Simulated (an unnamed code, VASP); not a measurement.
# LuNb4: VASP beside the unnamed code

```
Lu Nb
1.0
    -2.78391    2.78391    2.78391
     2.78391   -2.78391    2.78391
     2.78391    2.78391   -2.78391
Lu Nb
1 4
Direct
  0.00000 0.00000 0.00000
  0.00000 0.00000 0.50000
  0.00000 0.50000 0.00000
  0.50000 0.00000 0.00000
  0.50000 0.50000 0.50000
```

Change from the starting cell: species swapped into the MnGa4 type (Im-3m, No. 229).

Alike in both runs: task relaxation of cell and atoms; functional PBE; k mesh 4 × 4 × 4; occupations gaussian, width 0.1 eV; no spin polarisation.

```csv
,VASP,unnamed code
version,VASP 6.6.1,unnamed code
potentials or method,"VASP PAW PBE potentials, release 64 (Lu, Nb_sv)","scalar-relativistic, plane waves, PAW"
plane-wave cutoff (eV),600,420
valence electrons in the cell,77,77
```

The unnamed code gave:

```
gap on the k mesh at the Fermi level, each at its own relaxed structure (eV) : none
relaxed volume (Å³/atom)                                                     : 22.99
relaxed cell length with the largest relative difference (Å)                 : 5.305
energy change over the relaxation (meV/atom)                                 : -610
```

Q: What did VASP give for the same quantities?

A: gap on the k mesh at the Fermi level, each at its own relaxed structure (eV): none; relaxed volume (Å³/atom): 23.02; relaxed cell length with the largest relative difference (Å): 5.307; energy change over the relaxation (meV/atom): -628.

A gap of «none» marks a metal or a gap that the smearing closes.

Caveats: the k mesh is coarse (spacing up to 0.40 Å⁻¹), so the values aren't converged; the volume moved by over 15 %. The runs have no spin-orbit coupling, so splittings on Lu are missing.

How long it took:

|  | VASP | unnamed code |
| --- | --- | --- |
| wall time | not given | 20 s |
| run on | 1 core | 1 thread |
| processor | Intel Xeon 6975P-C (Granite Rapids) | Arm Neoverse V1 |
| launch command | `mpirun -np 1 vasp_std > vasp.out` | `dft run input.yaml --threads 1 --pin off --max-ram 2048MiB --backend cpu --events-out ev --progress --plain --runs-dir out` |

Each run was timed once on a shared host, so it is rough. The unnamed code's time covers its whole relaxation, of 6 steps. The unnamed code was a development build. These times show the scale of the cost.
